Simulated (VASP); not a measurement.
Level of theory: PBE GGA, VASP's PBE PAW potentials (set 64) (plane waves; VASP).

The input files of a VASP run:

### KPOINTS
```
Regular mesh
0
Gamma
4 4 1
0 0 0
```

### INCAR
```
SYSTEM = Ge(100) with 4 H
PREC = Normal
ENCUT = 450
EDIFF = 1E-5
NELM = 100
ALGO = Normal
LREAL = Auto
LASPH = .TRUE.
ISMEAR = 0
SIGMA = 0.05
GGA = PE
LMAXMIX = 4
LWAVE = .TRUE.
LCHARG = .FALSE.
NELMIN = 4
LDIPOL = .TRUE.
IDIPOL = 3
DIPOL = 0.5 0.5 0.5
SYMPREC = 1E-4
IBRION = 2
ISIF = 2
NSW = 120
EDIFFG = -0.03
```

### POSCAR
```
Ge(100) with 4 H
1
    8.1458700000     0.0000000000     0.0000000000
    0.0000000000     8.1458700000     0.0000000000
    0.0000000000     0.0000000000    27.5352000000
Ge H
32 12
Direct
  0.0000000000   0.0000000000   0.3073681294
  0.2500000000   0.0000000000   0.3584036826
  0.2500000000   0.2453638448   0.4121962927
  0.0000000000   0.2442943768   0.4649477960
  0.0000000000   0.0000000000   0.5213555166
  0.2500000000   0.0000000000   0.5755682962
  0.2500000000   0.2656099307   0.6232987256
  0.0000000000   0.3446180568   0.6701835190
  0.0000000000   0.5000000000   0.3092080215
  0.2500000000   0.5000000000   0.3610046950
  0.2500000000   0.7546361552   0.4121962927
  0.0000000000   0.7557056232   0.4649477960
  0.0000000000   0.5000000000   0.5141198876
  0.2500000000   0.5000000000   0.5653582584
  0.2500000000   0.7343900693   0.6232987256
  0.0000000000   0.6553819432   0.6701835190
  0.5000000000   0.0000000000   0.3073681294
  0.7500000000   0.0000000000   0.3584036826
  0.7500000000   0.2453638448   0.4121962927
  0.5000000000   0.2442943768   0.4649477960
  0.5000000000   0.0000000000   0.5213555166
  0.7500000000   0.0000000000   0.5755682962
  0.7500000000   0.2656099307   0.6232987256
  0.5000000000   0.3446180568   0.6701835190
  0.5000000000   0.5000000000   0.3092080215
  0.7500000000   0.5000000000   0.3610046950
  0.7500000000   0.7546361552   0.4121962927
  0.5000000000   0.7557056232   0.4649477960
  0.5000000000   0.5000000000   0.5141198876
  0.7500000000   0.5000000000   0.5653582584
  0.7500000000   0.7343900693   0.6232987256
  0.5000000000   0.6553819432   0.6701835190
  0.0000000000   0.1506177532   0.2729599673
  1.0000000000   0.8493822468   0.2729599673
  0.0000000000   0.6500466657   0.2742667344
  1.0000000000   0.3499533343   0.2742667344
  0.5000000000   0.1506177532   0.2729599673
  0.5000000000   0.8493822468   0.2729599673
  0.5000000000   0.6500466657   0.2742667344
  0.5000000000   0.3499533343   0.2742667344
  1.0000000000   0.2770291925   0.7234897212
  0.0000000000   0.7229708075   0.7234897212
  0.5000000000   0.2770291925   0.7234897212
  0.5000000000   0.7229708075   0.7234897212
```

POTCAR, in this order: Ge H (PBE.64 set). Program: vasp_std.

Output of the run:

### OSZICAR
```
...
DAV:   1    -0.180215608590E+03   -0.12644E-02   -0.10024E-01  1694   0.857E-01    0.947E-02
DAV:   2    -0.180216015197E+03   -0.40661E-03   -0.50293E-03  2124   0.167E-01    0.537E-02
DAV:   3    -0.180215992712E+03    0.22484E-04   -0.12181E-04  2140   0.295E-02    0.309E-02
DAV:   4    -0.180215989218E+03    0.34948E-05   -0.61960E-05  1956   0.199E-02
  14 F= -.18021599E+03 E0= -.18021599E+03  d E =-.409513E-02
       N       E                     dE             d eps       ncg     rms          rms(c)
DAV:   1    -0.180213986741E+03    0.20060E-02   -0.40058E-01  1684   0.171E+00    0.189E-01
DAV:   2    -0.180215596872E+03   -0.16101E-02   -0.20006E-02  2132   0.334E-01    0.107E-01
DAV:   3    -0.180215504138E+03    0.92735E-04   -0.48059E-04  2140   0.588E-02    0.614E-02
DAV:   4    -0.180215487216E+03    0.16921E-04   -0.24733E-04  2044   0.397E-02    0.115E-02
DAV:   5    -0.180215486550E+03    0.66693E-06   -0.32903E-05  1740   0.182E-02
  15 F= -.18021549E+03 E0= -.18021549E+03  d E =-.359246E-02
       N       E                     dE             d eps       ncg     rms          rms(c)
DAV:   1    -0.180215994461E+03   -0.50724E-03   -0.15565E-01  1674   0.107E+00    0.116E-01
DAV:   2    -0.180216596033E+03   -0.60157E-03   -0.75792E-03  2124   0.205E-01    0.657E-02
DAV:   3    -0.180216562051E+03    0.33982E-04   -0.18755E-04  2151   0.366E-02    0.375E-02
DAV:   4    -0.180216559999E+03    0.20524E-05   -0.96637E-05  2004   0.247E-02
  16 F= -.18021656E+03 E0= -.18021656E+03  d E =-.466591E-02
       N       E                     dE             d eps       ncg     rms          rms(c)
DAV:   1    -0.180219019543E+03   -0.24575E-02   -0.11031E-01  1694   0.942E-01    0.923E-02
DAV:   2    -0.180219319824E+03   -0.30028E-03   -0.38953E-03  2103   0.150E-01    0.510E-02
DAV:   3    -0.180219294708E+03    0.25116E-04   -0.12525E-04  2156   0.280E-02    0.273E-02
DAV:   4    -0.180219291139E+03    0.35685E-05   -0.47427E-05  1972   0.160E-02
  17 F= -.18021929E+03 E0= -.18021929E+03  d E =-.273114E-02
       N       E                     dE             d eps       ncg     rms          rms(c)
DAV:   1    -0.180219691568E+03   -0.39686E-03   -0.71013E-02  1709   0.755E-01    0.760E-02
DAV:   2    -0.180219889337E+03   -0.19777E-03   -0.25378E-03  2116   0.121E-01    0.421E-02
DAV:   3    -0.180219874895E+03    0.14442E-04   -0.80465E-05  2127   0.227E-02    0.225E-02
DAV:   4    -0.180219873202E+03    0.16931E-05   -0.28666E-05  1572   0.128E-02
  18 F= -.18021987E+03 E0= -.18021987E+03  d E =-.331320E-02
       N       E                     dE             d eps       ncg     rms          rms(c)
DAV:   1    -0.180222019464E+03   -0.21446E-02   -0.98265E-02  1684   0.907E-01    0.919E-02
DAV:   2    -0.180222331414E+03   -0.31195E-03   -0.40366E-03  2100   0.155E-01    0.495E-02
DAV:   3    -0.180222309746E+03    0.21668E-04   -0.12934E-04  2164   0.293E-02    0.277E-02
DAV:   4    -0.180222303364E+03    0.63819E-05   -0.48965E-05  1988   0.172E-02
  19 F= -.18022230E+03 E0= -.18022230E+03  d E =-.243016E-02
       N       E                     dE             d eps       ncg     rms          rms(c)
DAV:   1    -0.180222388244E+03   -0.78497E-04   -0.41962E-03  1714   0.187E-01    0.203E-02
DAV:   2    -0.180222403119E+03   -0.14875E-04   -0.18529E-04  2108   0.332E-02    0.110E-02
DAV:   3    -0.180222402221E+03    0.89770E-06   -0.44058E-06  1068   0.609E-03    0.611E-03
DAV:   4    -0.180222402250E+03   -0.29155E-07   -0.32834E-06  1013   0.477E-03
  20 F= -.18022240E+03 E0= -.18022240E+03  d E =-.252905E-02
       N       E                     dE             d eps       ncg     rms          rms(c)
DAV:   1    -0.180223187113E+03   -0.78489E-03   -0.78872E-02  1692   0.765E-01    0.830E-02
DAV:   2    -0.180223474551E+03   -0.28744E-03   -0.36472E-03  2124   0.140E-01    0.453E-02
DAV:   3    -0.180223457953E+03    0.16598E-04   -0.94567E-05  2124   0.251E-02    0.255E-02
DAV:   4    -0.180223453797E+03    0.41557E-05   -0.36769E-05  1804   0.154E-02
  21 F= -.18022345E+03 E0= -.18022345E+03  d E =-.105155E-02
       N       E                     dE             d eps       ncg     rms          rms(c)
DAV:   1    -0.180223457798E+03    0.15486E-06   -0.37945E-04  1745   0.536E-02    0.583E-03
DAV:   2    -0.180223458965E+03   -0.11669E-05   -0.15053E-05  1082   0.977E-03    0.317E-03
DAV:   3    -0.180223459251E+03   -0.28662E-06   -0.14847E-06   932   0.334E-03    0.155E-03
DAV:   4    -0.180223459776E+03   -0.52474E-06   -0.60110E-07   943   0.193E-03
  22 F= -.18022346E+03 E0= -.18022346E+03  d E =-.105753E-02
       N       E                     dE             d eps       ncg     rms          rms(c)
DAV:   1    -0.180223735982E+03   -0.27673E-03   -0.21065E-02  1712   0.414E-01    0.469E-02
DAV:   2    -0.180223850048E+03   -0.11407E-03   -0.13555E-03  2116   0.884E-02    0.253E-02
DAV:   3    -0.180223844172E+03    0.58761E-05   -0.28483E-05  1572   0.143E-02    0.156E-02
DAV:   4    -0.180223839632E+03    0.45405E-05   -0.18248E-05  1452   0.104E-02
  23 F= -.18022384E+03 E0= -.18022384E+03  d E =-.379856E-03
       N       E                     dE             d eps       ncg     rms          rms(c)
DAV:   1    -0.180223855666E+03   -0.11493E-04   -0.90518E-04  1722   0.859E-02    0.935E-03
DAV:   2    -0.180223860355E+03   -0.46899E-05   -0.53935E-05  1844   0.180E-02    0.521E-03
DAV:   3    -0.180223860732E+03   -0.37655E-06   -0.16815E-06   915   0.354E-03    0.317E-03
DAV:   4    -0.180223861781E+03   -0.10486E-05   -0.11226E-06   975   0.276E-03
  24 F= -.18022386E+03 E0= -.18022386E+03  d E =-.402005E-03
       N       E                     dE             d eps       ncg     rms          rms(c)
DAV:   1    -0.180223969333E+03   -0.10860E-03   -0.14307E-02  1780   0.338E-01    0.397E-02
DAV:   2    -0.180224047373E+03   -0.78040E-04   -0.91163E-04  2124   0.738E-02    0.205E-02
DAV:   3    -0.180224043575E+03    0.37986E-05   -0.17470E-05  1340   0.117E-02    0.125E-02
DAV:   4    -0.180224041539E+03    0.20353E-05   -0.13659E-05  1228   0.954E-03
  25 F= -.18022404E+03 E0= -.18022404E+03  d E =-.179759E-03
       N       E                     dE             d eps       ncg     rms          rms(c)
DAV:   1    -0.180224113603E+03   -0.70028E-04   -0.16672E-03  1772   0.116E-01    0.134E-02
DAV:   2    -0.180224122223E+03   -0.86194E-05   -0.10166E-04  2020   0.249E-02    0.706E-03
DAV:   3    -0.180224122009E+03    0.21325E-06   -0.20183E-06   918   0.426E-03    0.422E-03
DAV:   4    -0.180224122221E+03   -0.21152E-06   -0.18711E-06   962   0.378E-03
  26 F= -.18022412E+03 E0= -.18022412E+03  d E =-.260440E-03
       N       E                     dE             d eps       ncg     rms          rms(c)
DAV:   1    -0.180224278154E+03   -0.15615E-03   -0.24303E-03  1692   0.144E-01    0.137E-02
DAV:   2    -0.180224286334E+03   -0.81794E-05   -0.10219E-04  2060   0.228E-02    0.594E-03
DAV:   3    -0.180224286330E+03    0.34061E-08   -0.24659E-06   932   0.461E-03    0.330E-03
DAV:   4    -0.180224286739E+03   -0.40818E-06   -0.15548E-06   933   0.353E-03
  27 F= -.18022429E+03 E0= -.18022429E+03  d E =-.164518E-03
       N       E                     dE             d eps       ncg     rms          rms(c)
DAV:   1    -0.180224404579E+03   -0.11825E-03   -0.53896E-03  1692   0.214E-01    0.204E-02
DAV:   2    -0.180224423222E+03   -0.18643E-04   -0.23341E-04  2084   0.344E-02    0.891E-03
DAV:   3    -0.180224423050E+03    0.17259E-06   -0.58632E-06  1119   0.667E-03    0.510E-03
DAV:   4    -0.180224423387E+03   -0.33707E-06   -0.28951E-06   932   0.473E-03
  28 F= -.18022442E+03 E0= -.18022442E+03  d E =-.301166E-03
```

File OUTCAR:
```
------------------------ aborting loop because EDIFF is reached ----------------------------------------
  FORCE on cell =-STRESS in cart. coord.  units (eV):
  Direction    XX          YY          ZZ          XY          YZ          ZX
  --------------------------------------------------------------------------------------
  Total        1.7955822      5.3834388     -0.7449354      0.0000000      0.0000000      0.0000000
  in kB        1.5745363      4.7207084     -0.6532298      0.0000000      0.0000000      0.0000000
  external PRESSURE =       1.8806716 kB  Pullay stress =       0.0000000 kB
  volume of cell :     1827.10
      direct lattice vectors                 reciprocal lattice vectors
     8.145870000  0.000000000  0.000000000     0.122761596  0.000000000  0.000000000
     0.000000000  8.145870000  0.000000000     0.000000000  0.122761596  0.000000000
     0.000000000  0.000000000 27.535200000     0.000000000  0.000000000  0.036317150
 POSITION                                       TOTAL-FORCE (eV/Angst)
 -----------------------------------------------------------------------------------
      0.00000      0.00000      8.43936         0.000000      0.000000     -0.026728
      2.03647      0.00000      9.85090         0.000000      0.000000      0.011408
      2.03647      1.98421     11.36128         0.000000     -0.003986     -0.013759
      0.00000      1.97560     12.80279         0.000000     -0.006969      0.029113
      0.00000      0.00000     14.36144         0.000000      0.000000      0.016799
      2.03647      0.00000     15.84227         0.000000      0.000000      0.016209
      2.03647      2.16466     17.14334        -0.000000      0.009566     -0.002886
      0.00000      2.80777     18.42210         0.000000     -0.010443      0.014868
      0.00000      4.07294      8.58224         0.000000      0.000000      0.006440
      2.03647      4.07294      9.99053         0.000000      0.000000     -0.004205
      2.03647      6.16166     11.36128         0.000000      0.003986     -0.013759
      0.00000      6.17027     12.80279         0.000000      0.006969      0.029113
      0.00000      4.07294     14.13390         0.000000      0.000000     -0.008219
      2.03647      4.07294     15.53930         0.000000      0.000000     -0.022754
      2.03647      5.98121     17.14334         0.000000     -0.009566     -0.002886
      0.00000      5.33810     18.42210         0.000000      0.010443      0.014868
      4.07294      0.00000      8.43936         0.000000      0.000000     -0.026728
      6.10940      0.00000      9.85090         0.000000      0.000000      0.011408
      6.10940      1.98421     11.36128         0.000000     -0.003986     -0.013759
      4.07294      1.97560     12.80279         0.000000     -0.006969      0.029113
      4.07294      0.00000     14.36144         0.000000      0.000000      0.016799
      6.10940      0.00000     15.84227         0.000000      0.000000      0.016209
      6.10940      2.16466     17.14334         0.000000      0.009566     -0.002886
      4.07294      2.80777     18.42210         0.000000     -0.010443      0.014868
      4.07294      4.07294      8.58224         0.000000      0.000000      0.006440
      6.10940      4.07294      9.99053         0.000000      0.000000     -0.004205
      6.10940      6.16166     11.36128         0.000000      0.003986     -0.013759
      4.07294      6.17027     12.80279         0.000000      0.006969      0.029113
      4.07294      4.07294     14.13390         0.000000      0.000000     -0.008219
      6.10940      4.07294     15.53930         0.000000      0.000000     -0.022754
      6.10940      5.98121     17.14334         0.000000     -0.009566     -0.002886
      4.07294      5.33810     18.42210         0.000000      0.010443      0.014868
      0.00000      1.22756      7.48958         0.000000      0.000532     -0.005298
      0.00000      6.91831      7.48958         0.000000     -0.000532     -0.005298
      0.00000      5.29876      7.63428         0.000000      0.015577     -0.001467
      8.14587      2.84711      7.63428         0.000000     -0.015577     -0.001467
      4.07294      1.22756      7.48958         0.000000      0.000532     -0.005298
      4.07294      6.91831      7.48958         0.000000     -0.000532     -0.005298
      4.07294      5.29876      7.63428         0.000000      0.015577     -0.001467
      4.07294      2.84711      7.63428         0.000000     -0.015577     -0.001467
      0.00000      2.26361     19.89186         0.000000      0.001430     -0.015046
      0.00000      5.88226     19.89186         0.000000     -0.001430     -0.015046
      4.07294      2.26361     19.89186         0.000000      0.001430     -0.015046
      4.07294      5.88226     19.89186         0.000000     -0.001430     -0.015046
 -----------------------------------------------------------------------------------
    total drift:                                0.000000     -0.000000     -0.011284
  FREE ENERGIE OF THE ION-ELECTRON SYSTEM (eV)
  ---------------------------------------------------
  free  energy   TOTEN  =      -180.2244233869 eV

  energy  without entropy=     -180.2244233869  energy(sigma->0) =     -180.22442339

 reached required accuracy - stopping structural energy minimisation
```
(Selected blocks of OUTCAR.)

CONTCAR:
```
Ge(100) with 4 H
   1.00000000000000
     8.1458700000000004    0.0000000000000000    0.0000000000000000
     0.0000000000000000    8.1458700000000004    0.0000000000000000
     0.0000000000000000    0.0000000000000000   27.5351999999999997
  Ge              H
    32    12
Direct
     0.0000000000000000    0.0000000000000000    0.3064933714580415
     0.2500000000000000    0.0000000000000000    0.3577567018528954
     0.2500000000000000    0.2435850692270091    0.4126092514453731
     0.0000000000000000    0.2425282141322314    0.4649607642032428
     0.0000000000000000    0.0000000000000000    0.5215664658760647
     0.2500000000000000    0.0000000000000000    0.5753461442828932
     0.2500000000000000    0.2657368421776242    0.6225972174267165
     0.0000000000000000    0.3446858310730961    0.6690382625646129
     0.0000000000000000    0.5000000000000000    0.3116824881759975
     0.2500000000000000    0.5000000000000000    0.3628274503541889
     0.2500000000000000    0.7564149307729978    0.4126092514453731
     0.0000000000000000    0.7574717858677688    0.4649607642032428
     0.0000000000000000    0.5000000000000000    0.5133028550021250
     0.2500000000000000    0.5000000000000000    0.5643430982959130
     0.2500000000000000    0.7342631578223757    0.6225972174267165
     0.0000000000000000    0.6553141689269036    0.6690382625646129
     0.5000000000000000    0.0000000000000000    0.3064933714580415
     0.7500000000000000    0.0000000000000000    0.3577567018528954
     0.7500000000000000    0.2435850692270091    0.4126092514453731
     0.5000000000000000    0.2425282141322314    0.4649607642032428
     0.5000000000000000    0.0000000000000000    0.5215664658760647
     0.7500000000000000    0.0000000000000000    0.5753461442828932
     0.7500000000000000    0.2657368421776242    0.6225972174267165
     0.5000000000000000    0.3446858310730961    0.6690382625646129
     0.5000000000000000    0.5000000000000000    0.3116824881759975
     0.7500000000000000    0.5000000000000000    0.3628274503541889
     0.7500000000000000    0.7564149307729978    0.4126092514453731
     0.5000000000000000    0.7574717858677688    0.4649607642032428
     0.5000000000000000    0.5000000000000000    0.5133028550021250
     0.7500000000000000    0.5000000000000000    0.5643430982959130
     0.7500000000000000    0.7342631578223757    0.6225972174267165
     0.5000000000000000    0.6553141689269036    0.6690382625646129
     0.0000000000000000    0.1506969471603239    0.2720002974292813
     0.0000000000000000    0.8493030528396761    0.2720002974292813
     0.0000000000000000    0.6504839810534359    0.2772553764261035
     1.0000000000000000    0.3495160189465640    0.2772553764261035
     0.5000000000000000    0.1506969471603239    0.2720002974292813
     0.5000000000000000    0.8493030528396761    0.2720002974292813
     0.5000000000000000    0.6504839810534359    0.2772553764261035
     0.5000000000000000    0.3495160189465640    0.2772553764261035
     0.0000000000000000    0.2778838087965362    0.7224155427056037
     0.0000000000000000    0.7221161912034637    0.7224155427056037
     0.5000000000000000    0.2778838087965362    0.7224155427056037
     0.5000000000000000    0.7221161912034637    0.7224155427056037
```

File OUTCAR:
```
 val. band max:       -1.4429329912   @ k =   0.0000   0.2500   0.0000

 cond. band min:      -0.7128461117   @ k =   0.0000   0.0000   0.0000


 Fermi energy:        -1.1963880678

 k-point     1 :       0.0000    0.0000    0.0000
  band No.  band energies     occupation
      1     -13.1879      2.00000
      2     -12.7582      2.00000
      3     -11.9873      2.00000
      4     -11.5890      2.00000
      5     -11.4923      2.00000
      6     -11.4730      2.00000
      7     -11.4675      2.00000
      8     -11.4443      2.00000
      9     -11.4039      2.00000
     10     -11.1282      2.00000
     11     -10.8715      2.00000
     12     -10.8253      2.00000
     13     -10.7850      2.00000
     14      -9.9622      2.00000
     15      -9.6208      2.00000
     16      -9.6109      2.00000
     17      -9.6066      2.00000
     18      -9.6017      2.00000
     19      -9.5770      2.00000
     20      -9.5257      2.00000
     21      -9.4742      2.00000
     22      -9.1248      2.00000
     23      -8.2272      2.00000
     24      -8.1128      2.00000
     25      -8.0578      2.00000
     26      -7.9802      2.00000
     27      -7.9384      2.00000
     28      -7.7445      2.00000
     29      -7.6375      2.00000
     30      -7.5481      2.00000
     31      -6.6955      2.00000
     32      -6.5514      2.00000
     33      -6.2191      2.00000
     34      -5.5601      2.00000
     35      -5.2546      2.00000
     36      -5.0297      2.00000
     37      -4.6271      2.00000
     38      -4.4830      2.00000
     39      -4.4363      2.00000
     40      -4.3347      2.00000
     41      -4.2253      2.00000
     42      -4.1792      2.00000
     43      -4.1739      2.00000
     44      -4.1627      2.00000
     45      -4.1189      2.00000
     46      -3.9304      2.00000
     47      -3.8475      2.00000
     48      -3.8084      2.00000
     49      -3.7855      2.00000
     50      -3.7022      2.00000
     51      -3.6192      2.00000
...
```

The cell is a thin slab with vacuum, built from Ge (diamond).
